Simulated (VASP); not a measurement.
Calculation: PBE GGA, VASP's PBE PAW potentials (set 64) (plane waves; VASP).

VASP ran on this input.

File POSCAR:
```
Ru(100) slab
1
    4.2896795496     0.0000000000     0.0000000000
    0.0000000000     2.7221462324     0.0000000000
    0.0000000000     0.0000000000    24.4970218545
Ru
8
Direct
  0.2500000000   0.5000000000   0.3716880000
  0.7500000000   0.0000000000   0.3396100000
  0.2500000000   0.0000000000   0.4679220000
  0.7500000000   0.5000000000   0.4358440000
  0.2500000000   0.5000000000   0.5641560000
  0.7500000000   0.0000000000   0.5320780000
  0.2500000000   0.0000000000   0.6603900000
  0.7500000000   0.5000000000   0.6283120000
```

**INCAR**
```
! general
SYSTEM =Ru(100) slab
PREC   =Normal
ENCUT  =400   ! plane-wave cut-off (eV)
LREAL  =.FALSE.
LASPH  =.TRUE.

! electronic loop
EDIFF  =1E-5   ! SCF stop (eV)
NELM   =100   ! most electronic steps
NELMIN =4
ALGO   =Normal   ! blocked Davidson
LMAXMIX=4   ! l cut-off of mixed one-centre charges

! smearing
ISMEAR =1   ! Methfessel-Paxton
SIGMA  =0.1

! functional
GGA    =PE   ! PBE

! ions
IBRION =2   ! conjugate gradients
NSW    =50   ! most ionic steps
ISIF   =2   ! forces and stress, cell fixed
EDIFFG =-0.03   ! ionic stop

! output
LWAVE  =.TRUE.
LCHARG =.FALSE.

! other
LDIPOL =.TRUE.
IDIPOL =3
DIPOL  =0.5 0.5 0.5
```

KPOINTS:
```
Automatic mesh
0
Gamma
7 10 1
0 0 0
```

POTCAR, in this order: Ru_pv (PBE.64 set). Program: vasp_std.

Task: What does the run give for the energy per atom (σ→0), band gap (on the k-mesh)?

Result: 
- energy per atom (σ→0): -8.683 eV/atom
- band gap (on the k-mesh): none (metal, semimetal or under 0.01 eV)

OSZICAR:
```
...
DAV:   1    -0.694652243774E+02    0.30629E-02   -0.51216E-01  3459   0.681E+00    0.144E-01
DAV:   2    -0.694695136780E+02   -0.42893E-02   -0.36147E-02  3278   0.116E+00    0.321E-01
DAV:   3    -0.694686833629E+02    0.83032E-03   -0.47357E-03  4068   0.577E-01    0.139E-01
DAV:   4    -0.694684972504E+02    0.18611E-03   -0.71220E-04  3975   0.189E-01    0.558E-02
DAV:   5    -0.694685428950E+02   -0.45645E-04   -0.30152E-04  3845   0.145E-01    0.780E-02
DAV:   6    -0.694684959300E+02    0.46965E-04   -0.19180E-04  3582   0.116E-01    0.216E-02
DAV:   7    -0.694685037353E+02   -0.78052E-05   -0.46707E-05  3004   0.584E-02
   9 F= -.69468504E+02 E0= -.69467876E+02  d E =-.186049E-02
```

The cell is a thin slab with vacuum, built from Ru (hcp): (100) face.
